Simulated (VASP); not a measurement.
# TiCl2 (Fm-3m) in VASP: a series of runs

Runs on TiCl2. Level: r2SCAN. Tasks: single point.

Program: VASP 6.6.1. These are calculated values, not measurements. Logs are shortened: lines on timing, memory, paths and dates and some standing lists are left out, and cuts for length are marked.

### 1 The cell of the first run

Symmetry: Fm-3m, No. 225, cubic system. The conventional cell has a = 6.352 Å, b = 6.352 Å, c = 6.352 Å, α = 90.00°, β = 90.00°, γ = 90.00°. Ti (site symmetry m-3m) has 8 Cl at 2.75 Å within 3.6 Å. Within 3.6 Å of Cl (site symmetry -43m) lie 4 Ti at 2.75 Å and 6 Cl at 3.18 Å.

### 2 Single point, r2SCAN, collinear spin

File POSCAR:

```
TiCl2
1.0
    0.0000000000      3.1758172606      3.1758172606
    3.1758172606      0.0000000000      3.1758172606
    3.1758172606      3.1758172606      0.0000000000
Ti Cl
1 2
Direct
    0.0000000000      0.0000000000      0.0000000000
    0.2500000000      0.2500000000      0.2500000000
    0.7500000000      0.7500000000      0.7500000000
```

File INCAR.step1:

```
  ALGO = Normal
  EDIFF = 1E-4
  ENCUT = 520
  GGA = PE
  ISMEAR = 0
  ISPIN = 2
  LASPH = True
  LCHARG = False
  LMAXMIX = 4
  LREAL = False
  LWAVE = True
  MAGMOM = 1 0 0
  NBANDS = 24
  NELM = 150
  PREC = Accurate
  SIGMA = 0.02
```

File INCAR.step2:

```
  ALGO = Normal
  EDIFF = 1E-6
  ENCUT = 520
  ISIF = 2
  ISMEAR = 0
  ISPIN = 2
  ISTART = 1
  LASPH = True
  LCHARG = False
  LMAXMIX = 4
  LMIXTAU = True
  LORBIT = 11
  LREAL = False
  LWAVE = False
  MAGMOM = 1 0 0
  METAGGA = R2SCAN
  NBANDS = 24
  NELM = 150
  PREC = Accurate
  SIGMA = 0.02
```

File KPOINTS:

```
k-points
0
Gamma
  8 8 8
```

Potentials or basis: VASP PAW PBE potentials, release 64 (Ti_sv, Cl).

Started as:

```bash
$ cat potpaw_PBE.64/Ti_sv/POTCAR potpaw_PBE.64/Cl/POTCAR > POTCAR
$ cp INCAR.step1 INCAR
$ mpirun -np 1 vasp_std > vasp.out
$ cp INCAR.step2 INCAR
$ mpirun -np 1 vasp_std > vasp.out
```

OUTCAR:

```text
EDIFF = 1E-6
   ENCUT = 520
   ISIF = 2
   ISMEAR = 0
   ISPIN = 2
   ISTART = 1
   LASPH = True
   LORBIT = 11
   LREAL = False
   METAGGA = R2SCAN
   NELM = 150
   PREC = Accurate

 ion  position               nearest neighbor table
   1  0.000  0.000  0.000-   3 2.75   3 2.75   3 2.75   2 2.75   2 2.75   2 2.75   3 2.75   2 2.75

   2  0.250  0.250  0.250-   1 2.75   1 2.75   1 2.75   1 2.75
   3  0.750  0.750  0.750-   1 2.75   1 2.75   1 2.75   1 2.75

  LATTYP: Found a face centered cubic cell.
 ALAT       =     6.3516345212

  Lattice vectors:

 A1 = (   0.0000000000,   3.1758172606,   3.1758172606)
 A2 = (   3.1758172606,   0.0000000000,   3.1758172606)
 A3 = (   3.1758172606,   3.1758172606,   0.0000000000)

Analysis of symmetry for initial positions (statically):
=====================================================================
 Subroutine PRICEL returns:
 Original cell was already a primitive cell.

 Routine SETGRP: Setting up the symmetry group for a
 face centered cubic supercell.

 Subroutine GETGRP returns: Found 48 space group operations
 (whereof 48 operations were pure point group operations)
 out of a pool of 48 trial point group operations.

The static configuration has the point symmetry O_h .

Analysis of symmetry for dynamics (positions and initial velocities):
=====================================================================
 Subroutine PRICEL returns:
 Original cell was already a primitive cell.

 Routine SETGRP: Setting up the symmetry group for a
 face centered cubic supercell.

 Subroutine GETGRP returns: Found 48 space group operations
 (whereof 48 operations were pure point group operations)
 out of a pool of 48 trial point group operations.

The dynamic configuration has the point symmetry O_h .

Analysis of structural, dynamic, and magnetic symmetry:
=====================================================================
 Subroutine PRICEL returns:
 Original cell was already a primitive cell.

 Routine SETGRP: Setting up the symmetry group for a
 face centered cubic supercell.

 Subroutine GETGRP returns: Found 48 space group operations
 (whereof 48 operations were pure point group operations)
 out of a pool of 48 trial point group operations.

The overall configuration has the point symmetry O_h .

 Subroutine INISYM returns: Found 48 space group operations
 (whereof 48 operations are pure point group operations),
 and found     1 'primitive' translations

----------------------------------------------------------------------------------------

                                     Primitive cell

  volume of cell :      64.0614

  direct lattice vectors                    reciprocal lattice vectors
     0.000000000  3.175817261  3.175817261    -0.157439789  0.157439789  0.157439789
     3.175817261  0.000000000  3.175817261     0.157439789 -0.157439789  0.157439789
     3.175817261  3.175817261  0.000000000     0.157439789  0.157439789 -0.157439789

  length of vectors
     4.491283842  4.491283842  4.491283842     0.272693714  0.272693714  0.272693714

  position of ions in fractional coordinates (direct lattice)
     0.000000000  0.000000000  0.000000000
     0.250000000  0.250000000  0.250000000
     0.750000000  0.750000000  0.750000000

  ion indices of the primitive-cell ions
   primitive index   ion index
                 1           1
                 2           2
                 3           3

----------------------------------------------------------------------------------------

 KPOINTS: k-points

Automatic generation of k-mesh.
 Grid dimensions read from file:
 generate k-points for:    8    8    8

 Generating k-lattice:

  Cartesian coordinates                     Fractional coordinates (reciprocal lattice)
    -0.019679974  0.019679974  0.019679974     0.125000000  0.000000000  0.000000000
     0.019679974 -0.019679974  0.019679974     0.000000000  0.125000000  0.000000000
     0.019679974  0.019679974 -0.019679974     0.000000000  0.000000000  0.125000000

  Length of vectors
     0.034086714  0.034086714  0.034086714

  Shift w.r.t. Gamma in fractional coordinates (k-lattice)
     0.000000000  0.000000000  0.000000000

 Subroutine IBZKPT returns following result:
 ===========================================

 Found     29 irreducible k-points:

 Following reciprocal coordinates:
            Coordinates               Weight
  0.000000  0.000000  0.000000      1.000000
  0.125000  0.000000  0.000000      8.000000
  0.250000  0.000000  0.000000      8.000000
  0.375000  0.000000  0.000000      8.000000
  0.500000  0.000000  0.000000      4.000000
  0.125000  0.125000  0.000000      6.000000
[... 16 lines left out ...]
  0.500000  0.250000  0.125000     48.000000
 -0.375000  0.250000  0.125000     24.000000
 [... further k-points ...]
   k-points           NKPTS =     29   k-points in BZ     NKDIM =     29   number of bands    NBANDS=     24
   number of dos      NEDOS =    301   number of ions     NIONS =      3
   total plane-waves  NPLWV =  46656
   dimension x,y,z NGX =    36 NGY =   36 NGZ =   36
   dimension x,y,z NGXF=    72 NGYF=   72 NGZF=   72
   ions per type =               1   2
   NGX,Y,Z   is equivalent  to a cutoff of  13.33, 13.33, 13.33 a.u.
   NGXF,Y,Z  is equivalent  to a cutoff of  26.65, 26.65, 26.65 a.u.
 SYSTEM =  unknown system
   PREC   = accura    normal or accurate (medium, high low for compatibility)
   ISTART =      1    job   : 0-new  1-cont  2-samecut
   ICHARG =      0    charge: 1-file 2-atom 10-const
   ISPIN  =      2    spin polarized calculation?
   LNONCOLLINEAR =      F non collinear calculations
   LSORBIT =      F    spin-orbit coupling
   LASPH  =      T    aspherical Exc in radial PAW
   ENCUT  =  520.0 eV  38.22 Ry    6.18 a.u.   8.35  8.35  8.35*2*pi/ulx,y,z
   NELM   =    150;   NELMIN=  2; NELMDL=  0     # of ELM steps
   EDIFF  = 0.1E-05   stopping-criterion for ELM
   LREAL  =      F    real-space projection
   EDIFFG = 0.1E-04   stopping-criterion for IOM
   NSW    =      0    number of steps for IOM
   IBRION =     -1    ionic relax: 0-MD 1-quasi-New 2-CG
   NFREE  =      0    steps in history (QN), initial steepest desc. (CG)
   ISIF   =      2    stress and relaxation
   ISYM   =      2    0-nonsym 1-usesym 2-fastsym
   POTIM  = 0.5000    time-step for ionic-motion
   TEBEG  =    0.0;   TEEND  =   0.0 temperature during run
   PSTRESS=    0.0 pullay stress
   NELECT =      26.0000    total number of electrons
   NUPDOWN=      -1.0000    fix difference up-down
   EMIN   =  10.00;   EMAX   =-10.00  energy-range for DOS
   EFERMI =   0.00;   METHOD = LEGACY
   ISMEAR =     0;   SIGMA  =   0.02  broadening in eV -4-tet -1-fermi 0-gaus
   EFERMI_NEDOS =   21; number of points for ismear=-14 and -15
   IALGO  =     38    algorithm
   IMIX   =      4    mixing-type and parameters
     AMIX     =   0.40;   BMIX     =  1.00
     AMIX_MAG =   1.60;   BMIX_MAG =  1.00
  volume/ion in A,a.u.               =      21.35       144.10
  Fermi-wavevector in a.u.,A,eV,Ry     =   1.212087  2.290512 19.989064  1.469155
  Thomas-Fermi vector in A             =   2.347582
   LORBIT       =     11    0 simple, 1 ext, 2 COOP (PROOUT), +10 PAW based schemes
   METAGGA = R2SCAN    functional components
   LHFCALC =     F    Hartree Fock is set to
   AEXX    =    0.0000 exact exchange contribution
   IVDW    =     0    specifies the selected vdW correction
   LEPSILON=     F    determine dielectric tensor
   LRPA    =     F    only Hartree local field effects (RPA)
 spin polarized calculation
 Gauss-broadening in eV      SIGMA  =   0.02
  energy-cutoff  :      520.00
  volume of cell :       64.06
 maximum number of plane-waves:      1759
 NGX is ok and might be reduce to    36
   NGX = 17   NGY = 17   NGZ = 17

 number of electron      25.9999999 magnetization       1.9999999

 Free energy of the ion-electron system (eV)
  ---------------------------------------------------
  ext. energy  EPLUGINS =         0.00000000
  ---------------------------------------------------
  free energy    TOTEN  =       -29.86478601 eV

  energy without entropy =      -29.86478601  energy(sigma->0) =      -29.86478601

 E-fermi :   5.0352     XC(G=0):  -9.9870

 val. band max:        4.9099885876   @ k =  -0.2500   0.2500   0.0000
 cond. band min:       6.7481030252   @ k =   0.5000   0.5000   0.0000
 fundamental gap:      1.8381144375
 Fermi energy:         5.0351605134

 spin component 1

 k-point     1 :       0.0000    0.0000    0.0000
  band No.  band energies     occupation
      1     -54.6549      1.00000
      2     -29.9753      1.00000
      3     -29.9753      1.00000
      4     -29.9752      1.00000
      5     -12.7800      1.00000
      6     -10.9405      1.00000
[... 16 lines left out ...]
     23      13.7024      0.00000
     24      15.6293      0.00000
[... 598 lines left out ...]
      2     -29.9833      1.00000
      3     -29.9791      1.00000
      4     -29.9771      1.00000
      5     -11.8601      1.00000
      6     -11.8148      1.00000
[... 16 lines left out ...]
     23      15.7034      0.00000
     24      16.0264      0.00000

 [... further k-points ...]

 spin component 2

 k-point     1 :       0.0000    0.0000    0.0000
  band No.  band energies     occupation
      1     -52.7824      1.00000
      2     -28.0310      1.00000
      3     -28.0309      1.00000
      4     -28.0306      1.00000
      5     -12.7847      1.00000
      6     -10.9720      1.00000
[... 16 lines left out ...]
     23      14.5537      0.00000
     24      16.4771      0.00000
[... 598 lines left out ...]
      2     -28.0410      1.00000
      3     -28.0355      1.00000
      4     -28.0331      1.00000
      5     -11.8824      1.00000
      6     -11.8389      1.00000
[... 16 lines left out ...]
     23      16.1561      0.00000
     24      16.1800      0.00000

 [... further k-points ...]

------------------------ aborting loop because EDIFF is reached ----------------------------------------

  FORCE on cell =-STRESS in cart. coord.  units (eV):
  Direction    XX          YY          ZZ          XY          YZ          ZX
  --------------------------------------------------------------------------------------
  -------------------------------------------------------------------------------------
  Total       -0.8368311     -0.8368311     -0.8368311      0.0000000      0.0000000     -0.0000000
  in kB      -20.9291638    -20.9291638    -20.9291638      0.0000000      0.0000000     -0.0000000
  external PRESSURE =     -20.9291638 kB  Pullay stress =       0.0000000 kB

 VOLUME and BASIS-vectors are now :
 -----------------------------------------------------------------------------
  energy-cutoff  :      520.00
  volume of cell :       64.06
      direct lattice vectors                 reciprocal lattice vectors
     0.000000000  3.175817261  3.175817261    -0.157439789  0.157439789  0.157439789
     3.175817261  0.000000000  3.175817261     0.157439789 -0.157439789  0.157439789
     3.175817261  3.175817261  0.000000000     0.157439789  0.157439789 -0.157439789

 POSITION                                       TOTAL-FORCE (eV/Angst)
 -----------------------------------------------------------------------------------
      0.00000      0.00000      0.00000         0.000000      0.000000      0.000000
      1.58791      1.58791      1.58791        -0.000000     -0.000000     -0.000000
      4.76373      4.76373      4.76373         0.000000      0.000000     -0.000000
 -----------------------------------------------------------------------------------
    total drift:                               -0.000000      0.000000      0.000000

  FREE ENERGIE OF THE ION-ELECTRON SYSTEM (eV)
  ---------------------------------------------------
  free  energy   TOTEN  =       -29.8647860084 eV

  energy  without entropy=      -29.8647860084  energy(sigma->0) =      -29.86478601

 total charge

# of ion       s       p       d       tot
------------------------------------------
    1        2.076   6.013   1.936  10.025
    2        1.606   3.589   0.000   5.195
    3        1.606   3.589   0.000   5.195
--------------------------------------------------
tot          5.287  13.192   1.936  20.415

 magnetization (x)

# of ion       s       p       d       tot
------------------------------------------
    1        0.019   0.010   1.655   1.685
    2       -0.001  -0.027   0.000  -0.027
    3       -0.001  -0.027   0.000  -0.027
--------------------------------------------------
tot          0.017  -0.043   1.655   1.630
```

Run time: 5.4 min. Hardware: 1 thread of Intel Xeon 6975P-C (Granite Rapids), shared host; peak memory 0.29 GiB.

Results:

```yaml
Free_energy: -29.8648 eV
Pressure: -2.1 GPa
Band_gap_on_the_k_mesh: 1.84 eV (least direct gap 1.87 eV)
Net_moment: 2.00 μB per cell
Site_moments: Ti +1.69; Cl -0.03 μB
Valence_electrons_inside_the_program's_atomic_spheres: Ti 10.03; Cl 5.20
```

Levels at points of the mesh, in eV from the valence-band top:
Spin up:
| k point | band 10 | band 11 | band 12 | band 13 | band 14 | band 15 | band 16 | band 17 | band 18 | band 19 |
| --- | --- | --- | --- | --- | --- | --- | --- | --- | --- | --- |
| (0.00, 0.00, 0.00) | -3.18 | -3.18 | -3.18 | -0.40 | -0.40 | 2.95 | 2.95 | 2.95 | 2.95 | 5.25 |
| (0.50, 0.00, 0.00) | -4.76 | -4.51 | -4.51 | -0.07 | -0.07 | 1.85 | 2.57 | 2.57 | 5.87 | 6.12 |
| (0.50, 0.50, 0.00) | -3.19 | -3.19 | -2.40 | -0.34 | -0.03 | 1.84 | 2.25 | 2.25 | 4.45 | 6.41 |
Spin down:
| k point | band 8 | band 9 | band 10 | band 11 | band 12 | band 13 | band 14 | band 15 | band 16 | band 17 |
| --- | --- | --- | --- | --- | --- | --- | --- | --- | --- | --- |
| (0.00, 0.00, 0.00) | -5.67 | -5.67 | -3.19 | -3.19 | -3.19 | 2.72 | 2.72 | 3.78 | 3.87 | 3.87 |
| (0.50, 0.00, 0.00) | -4.88 | -4.88 | -4.73 | -4.49 | -4.49 | 2.80 | 2.80 | 2.81 | 3.96 | 3.96 |
| (0.50, 0.50, 0.00) | -5.85 | -5.85 | -3.13 | -3.13 | -2.43 | 2.26 | 2.78 | 3.13 | 3.13 | 3.54 |

Caveat: the PAW data sets were made with another functional, which shifts forces and pressure a little. A k mesh can miss the band edges.

### 3 Single point, r2SCAN, collinear spin

This run uses another cell than the first one, of 22.59 Å³/atom.

File POSCAR:

```
TiCl2
1.0
    0.0000000000      3.2357524355      3.2357524355
    3.2357524355      0.0000000000      3.2357524355
    3.2357524355      3.2357524355      0.0000000000
Ti Cl
1 2
Direct
    0.0000000000      0.0000000000      0.0000000000
    0.2500000000      0.2500000000      0.2500000000
    0.7500000000      0.7500000000      0.7500000000
```

File INCAR.step1:

```
PREC     = Accurate       # precision mode
ENCUT    = 520            # plane-wave cutoff, eV
ISMEAR   = 0              # smearing method
SIGMA    = 0.02           # smearing width, eV
LREAL    = False          # projectors in reciprocal space
LASPH    = True           # aspherical terms in the spheres
NELM     = 150            # most SCF steps
ISPIN    = 2              # spin polarisation
MAGMOM   = 1 0 0          # initial moments
LMAXMIX  = 4              # l up to which the mixer works
NBANDS   = 24             # bands
GGA      = PE             # functional
ALGO     = Normal         # electronic algorithm
EDIFF    = 1E-4           # SCF threshold, eV
LWAVE    = True           # write WAVECAR
LCHARG   = False          # write CHGCAR
```

File INCAR.step2:

```
PREC     = Accurate       # precision mode
ENCUT    = 520            # plane-wave cutoff, eV
EDIFF    = 1E-7           # SCF threshold, eV
ISMEAR   = 0              # smearing method
SIGMA    = 0.02           # smearing width, eV
LREAL    = False          # projectors in reciprocal space
LASPH    = True           # aspherical terms in the spheres
NELM     = 150            # most SCF steps
ALGO     = Normal         # electronic algorithm
ISIF     = 2              # what is computed and relaxed
LWAVE    = False          # write WAVECAR
LCHARG   = True           # write CHGCAR
ISPIN    = 2              # spin polarisation
MAGMOM   = 1 0 0          # initial moments
LORBIT   = 11             # projections on sites
LMAXMIX  = 4              # l up to which the mixer works
METAGGA  = R2SCAN         # meta-GGA
LMIXTAU  = True         
LELF     = True           # ELF
LVHAR    = True         
NBANDS   = 24             # bands
ISTART   = 1
```

File KPOINTS:

```
regular mesh
0
Gamma
  8 8 8
```

Potentials or basis: VASP PAW PBE potentials, release 64 (Ti_sv, Cl).

Started as:

```bash
$ cat potpaw_PBE.64/Ti_sv/POTCAR potpaw_PBE.64/Cl/POTCAR > POTCAR
$ cp INCAR.step1 INCAR
$ mpirun -np 1 vasp_std > vasp.out
$ cp INCAR.step2 INCAR
$ mpirun -np 1 vasp_std > vasp.out
```

It took 7.1 min on 1 thread of Intel Xeon 6975P-C (Granite Rapids), shared host; peak memory 0.29 GiB.

Results (log left out):

| Property | Result |
| --- | --- |
| Free energy | -29.7900 eV |
| Pressure | -4.5 GPa |
| Band gap on the k mesh | 1.81 eV (least direct gap 1.84 eV) |
| Net moment | 2.00 μB per cell |
| Site moments | Ti +1.70; Cl -0.03 μB |
| Valence electrons inside the program's atomic spheres | Ti 9.99; Cl 5.18 |

Levels at points of the mesh, in eV from the valence-band top:
Spin up:
```tsv
k point	band 12	band 13	band 14	band 15	band 16	band 17
(0.00, 0.00, 0.00)	-3.04	-0.34	-0.34	2.75	2.83	2.83
(0.50, 0.00, 0.00)	-4.25	-0.06	-0.05	1.83	2.49	2.49
(0.50, 0.50, 0.00)	-2.32	-0.27	-0.03	1.81	2.21	2.21
```
Spin down:
| k point | band 10 | band 11 | band 12 | band 13 | band 14 | band 15 |
| --- | --- | --- | --- | --- | --- | --- |
| (0.00, 0.00, 0.00) | -3.05 | -3.05 | -3.05 | 2.87 | 2.87 | 3.59 |
| (0.50, 0.00, 0.00) | -4.47 | -4.24 | -4.24 | 2.81 | 2.88 | 2.88 |
| (0.50, 0.50, 0.00) | -2.97 | -2.97 | -2.34 | 2.44 | 2.78 | 3.12 |

Caveat: the cell stands under tension; the PAW data sets were made with another functional, which shifts forces and pressure a little.

(Part 1 of 2 ends here.)
